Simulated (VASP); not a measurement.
Calculation: PBE GGA, VASP's PBE PAW potentials (set 64) (plane waves; VASP).

A VASP calculation is set up with these files.

### POSCAR
```
CdSe
1
    4.4067770000     0.0000000000     0.0000000000
   -2.2033890000     3.8163810000     0.0000000000
    0.0000000000     0.0000000000    14.4266590000
Cd Se
4 4
Direct
  0.0000000000   0.0000000000   0.0000000000
  0.0000000000   0.0000000000   0.5000000000
  0.6666670000   0.3333330000   0.7501800000
  0.3333330000   0.6666670000   0.2501800000
  0.0000000000   0.0000000000   0.8121600000
  0.0000000000   0.0000000000   0.3121600000
  0.6666670000   0.3333330000   0.5632900000
  0.3333330000   0.6666670000   0.0632900000
```

### INCAR
```
# general
SYSTEM   = CdSe
PREC     = Accurate
ENCUT    = 300
LREAL    = .FALSE.
LASPH    = .TRUE.

# electronic loop
EDIFF    = 1E-8
NELM     = 100
ALGO     = Normal
LMAXMIX  = 4

# smearing
ISMEAR   = -1
SIGMA    = 0.1

# functional
GGA      = PE

# ions
IBRION   = 8
NSW      = 1
ISIF     = 2

# output
LWAVE    = .FALSE.
LCHARG   = .FALSE.

# other
LEPSILON = .TRUE.
```

**KPOINTS**
```
Automatic mesh
0
Gamma
4 4 1
0 0 0
```

POTCAR, in this order: Cd Se (PBE.64 set). Program: vasp_std.

The run wrote:

OUTCAR:
```


 HEAD OF MICROSCOPIC STATIC DIELECTRIC TENSOR (INDEPENDENT PARTICLE, excluding Hartree and local field effects)
 ------------------------------------------------------
          60.440982    -0.000008    -0.000000
          -0.000008    60.440988     0.000000
           0.000000     0.000000    53.604307
 ------------------------------------------------------

 MACROSCOPIC STATIC DIELECTRIC TENSOR (including local field effects in DFT)
 ------------------------------------------------------
          60.239967    -0.000008    -0.000000
          -0.000008    60.239972     0.000000
           0.000000     0.000000    53.452838
 ------------------------------------------------------

 PIEZOELECTRIC TENSOR (including local field effects)  for field in x, y, z        (e  Angst)
          XX          YY          ZZ          XY          YZ          ZX
  --------------------------------------------------------------------------------
  x    -0.00000    -0.00000     0.00000    -0.00000     0.00000   -13.55903
  y    -0.00000     0.00000     0.00000    -0.00000   -13.55907     0.00000
  z   -11.36329   -11.36330    24.12448     0.00000     0.00000     0.00000

 PIEZOELECTRIC TENSOR (including local field effects)  for field in x, y, z        (C/m^2)
          XX          YY          ZZ          XY          YZ          ZX
  --------------------------------------------------------------------------------
  x    -0.00000    -0.00000     0.00000    -0.00000     0.00000    -0.89537
  y    -0.00000     0.00000     0.00000    -0.00000    -0.89537     0.00000
  z    -0.75037    -0.75037     1.59305     0.00000     0.00000     0.00000

 BORN EFFECTIVE CHARGES (including local field effects) (in |e|, cummulative output)
 ---------------------------------------------------------------------------------
 ion    1
    1     3.44373    -0.00000     0.00000
    2    -0.00000     3.44373     0.00000
    3    -0.00000    -0.00000     3.56287
 ion    2
    1     3.44373    -0.00000    -0.00000
    2    -0.00000     3.44373    -0.00000
    3     0.00000     0.00000     3.56287
 ion    3
    1     3.45817    -0.00000    -0.00000
    2    -0.00000     3.45817     0.00000
    3     0.00000     0.00000     3.29109
 ion    4
    1     3.45817    -0.00000     0.00000
    2    -0.00000     3.45817    -0.00000
    3    -0.00000    -0.00000     3.29109
 ion    5
    1    -3.42987     0.00000     0.00000
    2     0.00000    -3.42987     0.00000
    3     0.00000    -0.00000    -3.49340
 ion    6
    1    -3.42987     0.00000    -0.00000
    2     0.00000    -3.42987    -0.00000
    3    -0.00000     0.00000    -3.49340
 ion    7
    1    -3.47204     0.00000     0.00000
    2     0.00000    -3.47204     0.00000
    3    -0.00000     0.00000    -3.36057
 ion    8
    1    -3.47204     0.00000     0.00000
    2     0.00000    -3.47204     0.00000
    3     0.00000     0.00000    -3.36057

   1 f  =    5.461583 THz    34.316141 2PiTHz  182.178816 cm-1    22.587284 meV

   2 f  =    5.338505 THz    33.542814 2PiTHz  178.073345 cm-1    22.078271 meV

   3 f  =    5.082999 THz    31.937425 2PiTHz  169.550600 cm-1    21.021586 meV

   4 f  =    4.669201 THz    29.337456 2PiTHz  155.747787 cm-1    19.310256 meV

   5 f  =    4.669201 THz    29.337452 2PiTHz  155.747765 cm-1    19.310253 meV

   6 f  =    4.661588 THz    29.289620 2PiTHz  155.493831 cm-1    19.278769 meV

   7 f  =    4.661587 THz    29.289616 2PiTHz  155.493810 cm-1    19.278767 meV

   8 f  =    4.541222 THz    28.533338 2PiTHz  151.478856 cm-1    18.780976 meV

   9 f  =    4.541221 THz    28.533334 2PiTHz  151.478835 cm-1    18.780973 meV

  10 f  =    4.509343 THz    28.333035 2PiTHz  150.415477 cm-1    18.649134 meV

  11 f  =    4.509342 THz    28.333031 2PiTHz  150.415456 cm-1    18.649131 meV

  12 f  =    4.472267 THz    28.100083 2PiTHz  149.178772 cm-1    18.495802 meV

  13 f  =    3.502333 THz    22.005810 2PiTHz  116.825266 cm-1    14.484480 meV

  14 f  =    2.376114 THz    14.929564 2PiTHz   79.258628 cm-1     9.826813 meV

  15 f  =    2.347225 THz    14.748047 2PiTHz   78.294982 cm-1     9.707336 meV

  16 f  =    1.028389 THz     6.461560 2PiTHz   34.303374 cm-1     4.253074 meV

  17 f  =    1.028389 THz     6.461559 2PiTHz   34.303369 cm-1     4.253074 meV

  18 f  =    0.922461 THz     5.795996 2PiTHz   30.770000 cm-1     3.814992 meV

  19 f  =    0.922461 THz     5.795995 2PiTHz   30.769996 cm-1     3.814992 meV

  20 f  =    0.800633 THz     5.030527 2PiTHz   26.706253 cm-1     3.311152 meV

  21 f  =    0.800633 THz     5.030527 2PiTHz   26.706249 cm-1     3.311151 meV

  22 f/i=    0.008412 THz     0.052851 2PiTHz    0.280579 cm-1     0.034787 meV

  23 f/i=    0.052881 THz     0.332261 2PiTHz    1.763917 cm-1     0.218698 meV
...
```
(Selected blocks of OUTCAR.)

OUTCAR:
```
 val. band max:        0.3971092096   @ k =   0.0000   0.0000   0.0000

 cond. band min:       0.8522443063   @ k =   0.0000   0.0000   0.0000


 Fermi energy:         0.6894882396

 k-point     1 :       0.0000    0.0000    0.0000
  band No.  band energies     occupation
      1     -11.8101      2.00000
      2     -11.6634      2.00000
      3     -11.6445      2.00000
      4     -11.4974      2.00000
      5      -7.3151      2.00000
      6      -7.3115      2.00000
      7      -7.3115      2.00000
      8      -7.2879      2.00000
      9      -7.2879      2.00000
     10      -7.2650      2.00000
     11      -7.2650      2.00000
     12      -7.2453      2.00000
     13      -7.2453      2.00000
     14      -7.1382      2.00000
     15      -7.1318      2.00000
     16      -7.0285      2.00000
     17      -7.0285      2.00000
     18      -7.0256      2.00000
     19      -7.0256      2.00000
     20      -7.0033      2.00000
     21      -7.0033      2.00000
     22      -6.9946      2.00000
     23      -6.9946      2.00000
     24      -6.7747      2.00000
     25      -3.5917      2.00000
     26      -2.1089      2.00000
     27      -2.0994      2.00000
     28      -0.2588      1.99985
     29      -0.2588      1.99985
     30       0.0390      1.99701
     31       0.0390      1.99701
     32       0.0624      1.99623
     33       0.0624      1.99623
     34       0.3649      1.92502
     35       0.3971      1.89803
     36       0.3971      1.89802
     37       0.8522      0.32833
     38       2.5063      0.00000
     39       2.6009      0.00000
     40       2.6432      0.00000
     41       6.0649      0.00000
     42       6.2662      0.00000
     43       6.2665      0.00000

 k-point     2 :       0.2500    0.0000    0.0000
  band No.  band energies     occupation
      1     -11.6679      2.00000
      2     -11.5592      2.00000
      3     -11.5424      2.00000
      4     -11.4370      2.00000
      5      -7.2754      2.00000
...
```

The electronic dielectric tensor is an artefact of these settings and far too large for CdSe: the coarse mesh gives Γ, where the PBE gap is smallest, too much weight, and the smearing partly fills the conduction band there. The Born charges are also too large for this reason, and the piezoelectric tensor isn't reliable either.

The structure was generated: CdSe was put into an ordered model structure, which need not be its known phase. The cell was not relaxed at this level. The k-mesh is coarse (spacing up to 0.44 per Å, 2π included), so the numbers may not be converged in it. The run is one of a series of settings (EDIFF = 1E-8, IBRION = 8, LEPSILON = .TRUE., NSW = 1 against the base run), some of them coarse on purpose.
